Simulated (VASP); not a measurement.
Method: optB88-vdW, VASP's PBE PAW potentials (set 64) (plane waves; VASP).

VASP input:

**POSCAR**
```
HfS2
1
    3.6386794929     0.0000000000     0.0000000000
   -1.8193397464     3.1511886600     0.0000000000
    0.0000000000     0.0000000000     5.8647046145
Hf S
1 2
Direct
  0.0000000000   0.0000000000   0.0000000000
  0.3333330000   0.6666670000   0.2500000000
  0.6666670000   0.3333330000   0.7500000000
```

**KPOINTS**
```
Automatic mesh
0
Gamma
9 9 5
0 0 0
```

**INCAR**
```
SYSTEM=HfS2
PREC=Normal
NELMIN=4
LASPH=.TRUE.   ! aspherical one-centre terms
SIGMA=0.05   ! width (eV)
ISMEAR=0
LREAL=.FALSE.   ! projection in real space or not
EDIFF=1E-5
AGGAC=0.0
ALGO=Fast
GGA=BO
ISIF=2   ! forces and stress, cell fixed
PARAM1=0.1833333333
LWAVE=.FALSE.
ENCUT=400
NSW=20
EDIFFG=-0.03   ! ionic stop
NELM=100   ! most electronic steps
LCHARG=.FALSE.
LMAXMIX=6
PARAM2=0.22
IBRION=2   ! conjugate gradients
LUSE_VDW=.TRUE.
```

POTCAR, in this order: Hf_pv S (PBE.64 set). Program: vasp_std.

What VASP printed:

OSZICAR:
```
       N       E                     dE             d eps       ncg     rms          rms(c)
DAV:   1     0.837948457322E+02    0.83795E+02   -0.97512E+03  1516   0.106E+03
DAV:   2    -0.147606204332E+02   -0.98555E+02   -0.96327E+02  1927   0.226E+02
DAV:   3    -0.193467572951E+02   -0.45861E+01   -0.45773E+01  2095   0.465E+01
DAV:   4    -0.194019789063E+02   -0.55222E-01   -0.55203E-01  2006   0.584E+00
DAV:   5    -0.194031759650E+02   -0.11971E-02   -0.11969E-02  2123   0.777E-01    0.469E+01
RMM:   6    -0.174340820671E+02    0.19691E+01   -0.47400E+00  1512   0.106E+01    0.328E+01
RMM:   7    -0.177012344077E+02   -0.26715E+00   -0.50092E+00  1581   0.114E+01    0.759E+00
RMM:   8    -0.174571217579E+02    0.24411E+00   -0.11548E+00  1502   0.619E+00    0.863E-01
RMM:   9    -0.174295941273E+02    0.27528E-01   -0.80776E-02  1502   0.193E+00    0.728E-01
RMM:  10    -0.174291765013E+02    0.41763E-03   -0.21453E-02  1595   0.787E-01    0.426E-01
RMM:  11    -0.174287416206E+02    0.43488E-03   -0.44683E-03  1583   0.385E-01    0.146E-01
RMM:  12    -0.174287862593E+02   -0.44639E-04   -0.81627E-04  1585   0.162E-01    0.633E-02
RMM:  13    -0.174287910986E+02   -0.48393E-05   -0.27752E-04  1701   0.864E-02    0.318E-02
RMM:  14    -0.174287999282E+02   -0.88296E-05   -0.90620E-05  1273   0.468E-02
   1 F= -.17428800E+02 E0= -.17428800E+02  d E =-.174288E+02
       N       E                     dE             d eps       ncg     rms          rms(c)
DAV:   1    -0.174311293089E+02   -0.23382E-02   -0.21601E-01  2018   0.235E+00    0.569E-01
RMM:   2    -0.174315912251E+02   -0.46192E-03   -0.62533E-03  1502   0.512E-01    0.303E-01
RMM:   3    -0.174316657035E+02   -0.74478E-04   -0.95413E-04  1427   0.214E-01    0.658E-02
RMM:   4    -0.174316807172E+02   -0.15014E-04   -0.17530E-04  1410   0.907E-02    0.349E-02
RMM:   5    -0.174316840003E+02   -0.32831E-05   -0.41182E-05  1156   0.422E-02
   2 F= -.17431684E+02 E0= -.17431684E+02  d E =-.288407E-02
       N       E                     dE             d eps       ncg     rms          rms(c)
DAV:   1    -0.174320402254E+02   -0.35951E-03   -0.72179E-02  1682   0.136E+00    0.328E-01
RMM:   2    -0.174322410714E+02   -0.20085E-03   -0.25654E-03  1444   0.337E-01    0.183E-01
RMM:   3    -0.174322764384E+02   -0.35367E-04   -0.40062E-04  1376   0.142E-01    0.566E-02
RMM:   4    -0.174322815166E+02   -0.50783E-05   -0.65161E-05  1311   0.573E-02
   3 F= -.17432282E+02 E0= -.17432282E+02  d E =-.348159E-02
```

### OUTCAR
```
------------------------ aborting loop because EDIFF is reached ----------------------------------------
  FORCE on cell =-STRESS in cart. coord.  units (eV):
  Direction    XX          YY          ZZ          XY          YZ          ZX
  --------------------------------------------------------------------------------------
  Total       -0.0671783     -0.0671783     -0.0312798     -0.0000000      0.0000000      0.0000000
  in kB       -1.6005731     -1.6005729     -0.7452643     -0.0000000      0.0000000      0.0000000
  external PRESSURE =      -1.3154701 kB  Pullay stress =       0.0000000 kB
  volume of cell :       67.25
      direct lattice vectors                 reciprocal lattice vectors
     3.638679493  0.000000000  0.000000000     0.274824975  0.158670284  0.000000000
    -1.819339746  3.151188660  0.000000000     0.000000000  0.317340568  0.000000000
     0.000000000  0.000000000  5.864704614     0.000000000  0.000000000  0.170511571
  FREE ENERGIE OF THE ION-ELECTRON SYSTEM (eV)
  ---------------------------------------------------
  free  energy   TOTEN  =       -17.4322815166 eV

  energy  without entropy=      -17.4322815166  energy(sigma->0) =      -17.43228152

 reached required accuracy - stopping structural energy minimisation
```
(Selected blocks of OUTCAR.)

**CONTCAR**
```
HfS2
   1.00000000000000
     3.6386794929000001    0.0000000000000000    0.0000000000000000
    -1.8193397464000001    3.1511886599999999    0.0000000000000000
     0.0000000000000000    0.0000000000000000    5.8647046144999999
  Hf              S
     1     2
Direct
     0.0000000000000000    0.0000000000000000    0.0000000000000000
     0.3333330000000032    0.6666669999999968    0.2473848011231924
     0.6666669999999968    0.3333330000000032    0.7526151988768076
```

### OUTCAR
```
 val. band max:        3.1888818896   @ k =   0.0000   0.0000   0.0000

 cond. band min:       4.2298907318   @ k =   0.0000   0.4444   0.4000


 Fermi energy:         3.5100960808

 k-point     1 :       0.0000    0.0000    0.0000
  band No.  band energies     occupation
      1     -27.7448      2.00000
      2     -27.6498      2.00000
      3     -27.6498      2.00000
      4      -9.9033      2.00000
      5      -8.2146      2.00000
      6      -1.5809      2.00000
      7       0.4064      2.00000
      8       0.4064      2.00000
      9       3.0512      2.00000
     10       3.0512      2.00000
     11       3.1889      2.00000
     12       5.0820      0.00000
     13       5.0820      0.00000
     14       5.6731      0.00000
     15       8.6121      0.00000

 k-point     2 :       0.1111    0.0000    0.0000
  band No.  band energies     occupation
      1     -27.7407      2.00000
      2     -27.6714      2.00000
      3     -27.6546      2.00000
      4      -9.7642      2.00000
      5      -8.2376      2.00000
      6      -1.4044      2.00000
      7       0.2555      2.00000
      8       0.4789      2.00000
      9       2.2065      2.00000
     10       2.7234      2.00000
     11       3.1802      2.00000
     12       5.0900      0.00000
     13       5.4711      0.00000
     14       5.8886      0.00000
     15       8.0972      0.00000

 k-point     3 :       0.2222   -0.0000    0.0000
  band No.  band energies     occupation
      1     -27.7313      2.00000
      2     -27.7245      2.00000
      3     -27.6669      2.00000
      4      -9.3911      2.00000
      5      -8.2942      2.00000
      6      -0.9362      2.00000
      7       0.0211      2.00000
      8       0.6356      2.00000
      9       0.7902      2.00000
     10       2.2083      2.00000
     11       2.8294      2.00000
     12       4.8149      0.00000
     13       6.1178      0.00000
     14       6.3774      0.00000
     15       8.3816      0.00000
...
```

Unless said otherwise, spin-orbit coupling is left out, though it shifts the bands of the heavy elements here.

The compound is HfS2 in the 1T layered structure. This run relaxes the ions in a fixed cell. Symmetry was kept, so distortions that lower it aren't found.
